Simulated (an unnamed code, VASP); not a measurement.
**GaS (Ga2S2, 1 layer): VASP beside the unnamed code**

One calculation is typed for both programs; each brings its own data sets. How far apart do they land? The structure shown is the start of the unnamed-code relaxation below; VASP solves that cell, so the two are compared at the walk's first step.

Calculated with the unnamed code; plane waves, with VASP 6.6.1 beside it; PBE.

## 1. Set-up

The cell holds 4 atoms: 2 S and 2 Ga. Cell: a = 3.588 Å, b = 3.588 Å, c = 19.439 Å, α = 90.0°, β = 90.0°, γ = 120.0°. Vacuum lies along c.

## 2. The unnamed code: relaxation, PBE

The unnamed code runs on its default PAW (the set named soft_2) files.

The two programs are compared at the cell with which this relaxation starts, whose forces are those of its first step.

Input file input.yaml:

```yaml
crystal:
  lattice:
    - [3.588, 0.0, 0.0]
    - [-1.794, 3.1072991488, 0.0]
    - [0.0, 0.0, 19.4387516104]
  atoms:
    - { symbol: S, position: [0.3333333333, 0.6666666667, 0.385827246] }
    - { symbol: Ga, position: [0.0, 0.0, 0.437238768] }
    - { symbol: Ga, position: [0.0, 0.0, 0.562761232] }
    - { symbol: S, position: [0.3333333333, 0.6666666667, 0.614172754] }
kpoints:
  mp_grid: { grid: [12, 12, 1] }
hamiltonian:
  xc: pbe
scf:
  occupations: { method: fermi_dirac, width: 0.05 }
  convergence: { dr2_threshold: 1.0e-08 }
efield:
  axis: 3
  dipole_correction: true
  ramp_position: 0.97
  ramp_width: 0.04
relax:
  f_tol: 0.01
  cell: { fix: [c, alpha, beta] }
output:
  write_potential: true
  write_density: true
  volumetric_format: npy
```

Launch:

```sh
$ dft run input.yaml --threads 2 --pin off --max-ram 4096MiB --backend cpu --events-out ev --progress --plain --runs-dir out
```

Numbers of over 12 decimals in the logs are rounded to 6 here.

What it wrote:

```text
Warning: relax.cell: scf.convergence.dr2_threshold = 1e-8 eV is looser than the 4e-10 eV advised for a relaxation that steers and ends on the stress (1e-10 eV for each atom of the cell: 4). What an SCF threshold leaves in a stress goes as its square root, and in the free energy as the threshold itself, and one threshold admits the most on a small cell: [figures from the program's tests cut] Set scf.convergence.dr2_threshold to 4e-10 eV or tighter. The threshold is an SCF's pass mark: one that does not reach it within its budget of iterations ends unconverged, or closes short of it on a stop that the run arms, and scf.convergence.dr2_threshold's page says what that costs each kind of run
Engine: dft, aarch64-unknown-linux-gnu
Pseudopotentials: kind: paw
Pseudopotential: S, paw, valence charge 6, recommended cutoff 420 eV (normal), S.paw
Pseudopotential: Ga, paw, valence charge 13, recommended cutoff 420 eV (normal), Ga.paw
Functional definition: PBE
  parameter kappa = 0.804
  parameter beta = 0.066725
  exchange = pbe_x(kappa = kappa, mu = beta*pi^2/3)
  correlation = pbe_c(beta = beta)
Crystal: 4 atoms, lattice volume = 216.722 Å³
Basis set: ecut = 420 eV, 4139 PW (Γ), exchange–correlation on 48×48×270 points (8 copies of the dense FFT grid, shifted against one another)
Bands: 23, of which v1, the nominal top of the filled ones, is band 19 counted from 1 (18 counted from 0)
Symmetry: 6 space group operations
k-points: 19 of 144 (time reversal used)
Non-local potential: S, projectors of the file, l = 0: 2, l = 1: 2, l = 2: 2
Non-local potential: Ga, projectors of the file, l = 0: 2, l = 1: 2, l = 2: 3, l = 3: 1
PAW form: soft (Blöchl's): semilocal exchange-correlation on the pseudo side does not see the compensation charge
PAW one-centre angular grid: S, 110 points (default); XC on 64 Gauss nodes
PAW one-centre angular grid: Ga, 590 points (default); XC on 64 Gauss nodes
Initial density: superposition of atomic densities (neutral atoms: chi_scale 0, normalization atom), corrected by the library's trained network
Initial wavefunctions: pseudopotential atomic-orbital guess
Functional: x = pbe(κ = 0.804, μ = 0.219515), c = pbe(β = 0.066725)
SCF iter   1: F=—  HF=-9372.688237 eV  |F-HF|=—  |Δ(HF+E_count)|=         —  Δρ=1.24e-3  dr2=5.14e-3  ethr=1.77e-3  p=0.000 e·Å  D=3.55e-4 V/Å  ΔV_dip=-0.01 eV  dr2_dipole=5.88e-7  V_vac-E_F(+/−)=4.82/4.83 eV  ⟨swp⟩=7.1  Hψ=2315  notcnv=0
efield: sawtooth ramp at fractional position 0.9700 (set: `efield.ramp_position`, or a place that a band, a saddle search or an elastic batch's reference lends), width 0.0400; the density the first Hamiltonian is built on has a dipole p = 0.000 e·Å; the dipole correction subtracts the counter field D = 3.55e-4 V/Å, which shifts the + side's vacuum level by -0.01 eV against the − side's; the planar-averaged density in the ramp window peaks in size at 4.3e-5 e/Å³
preconditioner: auto → Resta (q_TF=auto, 2.041 Å⁻¹)  ε∞=2.2  [insulator: Δε(μ)=2.273 eV  Ē_g=14.325 eV  σ=0.050 eV  W_gap=1.00  n_scr=18 (ndim 8)  ℏωp=15.5 eV  f_vac=0.599  D(μ)=0.00/eV (n_scr^D=0)  ε∞_Penn≈2.2  vacuum switching on, ρ_ref=1.5e-2 e/Å³]
SCF iter   2: F=—  HF=-9372.686009 eV  |F-HF|=—  |Δ(HF+E_count)|=   2.23e-3  Δρ=4.58e-4  dr2=5.02e-4  ethr=1.35e-5  p=0.000 e·Å  D=1.79e-5 V/Å  ΔV_dip=-0.00 eV  dr2_dipole=1.62e-7  V_vac-E_F(+/−)=4.79/4.79 eV  ⟨swp⟩=2.0  Hψ=934  notcnv=0
SCF iter   3: F=—  HF=-9372.686502 eV  |F-HF|=—  |Δ(HF+E_count)|=   4.93e-4  Δρ=2.34e-4  dr2=9.32e-5  ethr=1.32e-6  p=0.000 e·Å  D=9.64e-5 V/Å  ΔV_dip=-0.00 eV  dr2_dipole=1.54e-7  V_vac-E_F(+/−)=4.79/4.79 eV  ⟨swp⟩=3.0  Hψ=815  notcnv=0
SCF iter   4: F=—  HF=-9372.686952 eV  |F-HF|=—  |Δ(HF+E_count)|=   4.50e-4  Δρ=5.92e-5  dr2=8.40e-6  ethr=2.45e-7  p=-0.000 e·Å  D=-1.34e-4 V/Å  ΔV_dip=0.00 eV  dr2_dipole=6.22e-7  V_vac-E_F(+/−)=4.78/4.78 eV  ⟨swp⟩=3.3  Hψ=896  notcnv=0
SCF iter   5: F=—  HF=-9372.686988 eV  |F-HF|=—  |Δ(HF+E_count)|=   3.62e-5  Δρ=2.33e-5  dr2=2.88e-6  ethr=2.21e-8  p=0.000 e·Å  D=1.37e-4 V/Å  ΔV_dip=-0.00 eV  dr2_dipole=8.74e-7  V_vac-E_F(+/−)=4.78/4.78 eV  ⟨swp⟩=2.0  Hψ=798  notcnv=0
SCF iter   6: F=—  HF=-9372.686988 eV  |F-HF|=—  |Δ(HF+E_count)|=   2.68e-7  Δρ=1.19e-5  dr2=8.44e-7  ethr=7.58e-9  p=-0.000 e·Å  D=-9.63e-5 V/Å  ΔV_dip=0.00 eV  dr2_dipole=2.69e-7  V_vac-E_F(+/−)=4.78/4.78 eV  ⟨swp⟩=2.1  Hψ=526  notcnv=0
SCF iter   7: F=—  HF=-9372.686989 eV  |F-HF|=—  |Δ(HF+E_count)|=   4.45e-7  Δρ=4.10e-6  dr2=6.25e-8  ethr=2.22e-9  p=-0.000 e·Å  D=-2.33e-5 V/Å  ΔV_dip=0.00 eV  dr2_dipole=5.32e-9  V_vac-E_F(+/−)=4.78/4.78 eV  ⟨swp⟩=2.9  Hψ=807  notcnv=0
[...]
Basis set: ecut = 420 eV, 4277 PW (Γ), exchange–correlation on 50×50×270 points (8 copies of the dense FFT grid, shifted against one another)
Initial wavefunctions: pseudopotential atomic-orbital guess (no wavefunctions were taken with the density)
iter 1 solved again at ethr=1.01e-7 eV; its pass at ethr=3.10e-3 eV (dr2=3.84e-5 eV) is discarded
SCF iter   1: F=—  HF=-9372.789461 eV  |F-HF|=—  |Δ(HF+E_count)|=         —  Δρ=2.49e-4  dr2=3.18e-6  ethr=1.01e-7  p=-0.000 e·Å  D=-8.26e-6 V/Å  ΔV_dip=0.00 eV  dr2_dipole=1.27e-12  V_vac-E_F(+/−)=4.99/4.99 eV  ⟨swp⟩=4.1  Hψ=3932  notcnv=0
efield: sawtooth ramp at fractional position 0.9700 (set: `efield.ramp_position`, or a place that a band, a saddle search or an elastic batch's reference lends), width 0.0400; the density the first Hamiltonian is built on has a dipole p = -0.000 e·Å; the dipole correction subtracts the counter field D = -8.26e-6 V/Å, which shifts the + side's vacuum level by +0.00 eV against the − side's; the planar-averaged density in the ramp window peaks in size at 9.5e-6 e/Å³
preconditioner: auto → Resta (q_TF=auto, 2.033 Å⁻¹)  ε∞=2.2  [insulator: Δε(μ)=2.366 eV  Ē_g=14.043 eV  σ=0.050 eV  W_gap=1.00  n_scr=30 (ndim 8)  ℏωp=15.4 eV  f_vac=0.591  D(μ)=0.00/eV (n_scr^D=0)  ε∞_Penn≈2.2  vacuum switching on, ρ_ref=1.4e-2 e/Å³]
SCF iter   2: F=—  HF=-9372.793082 eV  |F-HF|=—  |Δ(HF+E_count)|=   3.62e-3  Δρ=1.25e-4  dr2=9.94e-7  ethr=8.36e-9  p=-0.000 e·Å  D=-8.58e-6 V/Å  ΔV_dip=0.00 eV  dr2_dipole=2.13e-11  V_vac-E_F(+/−)=4.99/4.99 eV  ⟨swp⟩=3.9  Hψ=957  notcnv=0
SCF iter   3: F=—  HF=-9372.794906 eV  |F-HF|=—  |Δ(HF+E_count)|=   1.82e-3  Δρ=2.14e-5  dr2=3.69e-7  ethr=2.62e-9  p=-0.000 e·Å  D=-5.69e-6 V/Å  ΔV_dip=0.00 eV  dr2_dipole=2.44e-10  V_vac-E_F(+/−)=4.98/4.98 eV  ⟨swp⟩=3.2  Hψ=847  notcnv=0
SCF iter   4: F=—  HF=-9372.795020 eV  |F-HF|=—  |Δ(HF+E_count)|=   1.13e-4  Δρ=2.76e-6  dr2=6.16e-9  ethr=2.63e-11  p=-0.000 e·Å  D=-9.58e-6 V/Å  ΔV_dip=0.00 eV  dr2_dipole=1.27e-10  V_vac-E_F(+/−)=4.98/4.98 eV  ⟨swp⟩=10.3  Hψ=4068  notcnv=0
SCF iter   5: F=-9372.795024 eV  HF=-9372.795024 eV  |F-HF|=2.69e-7  |Δ(HF+E_count)|=   4.32e-6  Δρ=6.48e-7  dr2=1.45e-9  ethr=1.62e-11  p=-0.000 e·Å  D=-6.00e-6 V/Å  ΔV_dip=0.00 eV  dr2_dipole=1.73e-10  V_vac-E_F(+/−)=4.98/4.98 eV  ⟨swp⟩=6.5  Hψ=3085  notcnv=0
SCF 5 converged in 5 iterations: F = -9372.795024 eV  dr2 = 1.45e-9
relax step   5: F+E_penalty+E_count = -9372.79502442 eV  Δ(F+E_penalty+E_count) = -3.854e-4 eV  max|allowed force component| = 1.243e-3 eV/Å  Δτ_max = 0.0000 Å  P = +0.005 GPa  Ω = 221.660 Å³  fix = [c, alpha, beta]  reactions: c +0.003 GPa  stress off target by 5.98e-3 GPa on what of the cell is left free  SCF on the basis re-selected at this cell (its energy is not comparable with the rows above)  (5 SCF iters)
basis re-selected at this cell: Δ(F+E_penalty+E_count) = -3.854e-4 eV, ΔP = -0.001 GPa vs the last step (what re-selecting the basis moved, of the pressure what is left beyond the Pulay correction that the steps carried, after the strain that the cell walked since its last selection, with what the two solves' SCF thresholds leave and, on support functions, any second-order correction that the steps lacked; it is no measure of the basis error at this ecutwfc). The dense FFT grid was sized anew with the basis: this SCF ran on 25×25×135 points, the steps before it on 24×24×135, so part of this shift can come from that change (see relax.cell in the input reference). [rest of the remark cut]
WARN: The input density's exchange-correlation potential varies sharply where the density is thin. Do not read a vacuum level from v_tot or v_xc, or from such a field of the output density. On a cell that repeats whose density bears no net charge and no dipole along the vacuum's axis use v_es (v_loc + v_h of the components); under efield.dipole_correction with no amplitude use v_es + v_field, which holds any external [...]
SCF converged after 5 iterations
Free energy (F): -9372.795024 eV
Harris-Foulkes:  -9372.795024 eV  (|F-HF|=2.69e-7)
Internal energy: -9372.795024 eV  (E = F + TS)
E sigma→0 (E₀):  -9372.795024 eV
Fermi energy:    -0.346322 eV
Dipole field:    D = -0.000023 V/Å  (p = -0.000028 e·Å, saw-weighted, corrected)
Work function:   Φ+ = 4.9852 eV   Φ− = 4.9848 eV
Levels:          The Fermi level and band energies are counted from a zero that moves with the ramp; work functions are not
--- Per-component energies (eV) ---
  E_band       = -432.447338
  E_kinetic    = 442.661403
  E_local      = -22205.526327  (includes V_loc(G=0)·N_el)
  E_nonlocal   = 907.639918
  E_hartree    = 10773.066685
  E_xc         = -330.956450
  E_vxc        = -288.885658  (∫ρ·V_xc dr)
  E_paw        = -5179.514202  (= ΣΔE_a)
  E_vpaw       = -834.474408  (= ΣTr[D̂ρ^β])
  E_aug_tail   = -0.000206  (compensation charges beyond the density's cutoff)
  E_efield     = 0.000000  (sawtooth field / dipole correction)
  E_vefield    = 0.000168  (∫n·V_field dr)
  E_ewald      = 6219.834155
  E_smearing   = -0.000000  (= −TS)
  E_closure    = -0.000000  (closes the sum)
  Σ components = -9372.795024   (vs F -9372.795024, Δ=0.00e0)
--- Forces (eV/Å), atoms counted from 1 ---
  atom   1  S      0.00000000    -0.00000000    -0.00120773
  atom   2  Ga    -0.00000000     0.00000000     0.00080554
  atom   3  Ga     0.00000000     0.00000000    -0.00083733
  atom   4  S      0.00000000    -0.00000000     0.00124380
  max |Σ_I F_I| component: 4.28e-6 eV/Å
--- Stress (GPa, compression-positive) ---
        0.005978       0.000000      -0.000000
        0.000000       0.005978       0.000000
       -0.000000       0.000000       0.002589
  P = ⅓ Tr σ = 0.0048 GPa (0.048 kbar)
--- Band table (eV; the first three rows and the last of 19) ---
  k-point 0: bands = [... 15 lower, -2.5140, -2.4182, -2.4182, -1.7006, 0.7726, 1.8692, 3.6546, 3.6546]
  k-point 1: bands = [... 15 lower, -2.8820, -2.6218, -2.5137, -1.6310, 1.1708, 2.2432, 3.3257, 3.7866]
  k-point 2: bands = [... 15 lower, -3.6375, -2.8918, -2.7554, -1.5993, 1.7301, 2.1918, 3.5029, 4.0689]
  k-point 18: bands = [... 15 lower, -5.3002, -3.7695, -3.1531, -2.9435, 1.1724, 2.1642, 3.3681, 4.1992]
--- Relaxed structure (4 steps of the walk, 4 accepted, 1 SCFs on fresh bases) ---
  F+E_penalty+E_count = -9372.79502442 eV   max|allowed force component| = 1.243e-3 eV/Å   (the final SCF, on the basis selected at the relaxed cell)
  cell:  # Å, volume = 221.6601 Å³
    - [3.628643, 0.0, 0]
    - [-1.814321, 3.142497, 0]
    - [0, 0, 19.4387516104]
  atoms:
    - { symbol: S, position: [0.333333, 0.666667, 0.380703] }
    - { symbol: Ga, position: [0, -3.7007434155248937e-17, 0.436434] }
    - { symbol: Ga, position: [0, -3.7007434155248937e-17, 0.563566] }
    - { symbol: S, position: [0.333333, 0.666667, 0.619297] }
```

Elapsed: 25 s, on 2 threads of Arm Neoverse V1, shared host; peak memory 0.45 GiB.

Reading the cycles: dr2 is the Hartree energy of the density residual (eV), the measure of convergence; HF is the Harris–Foulkes estimate of the energy, which meets the free energy F at convergence.

[end of part 1 of 2]

[Lines on the potential files, build, host, timing and source positions are cut from VASP's logs without a mark.]

[Logs are printed without paths, hosts, clocks, repeated set-up lines and the standing remarks that a program may print on its own settings, such as how far it seeks lower states.]

[Hosts, paths, dates, database ids (printed as entryN), source tags and the programs' standing remarks are cut or masked in the printed files.]

[VASP runs that did not converge can be left out without a line of their own.]
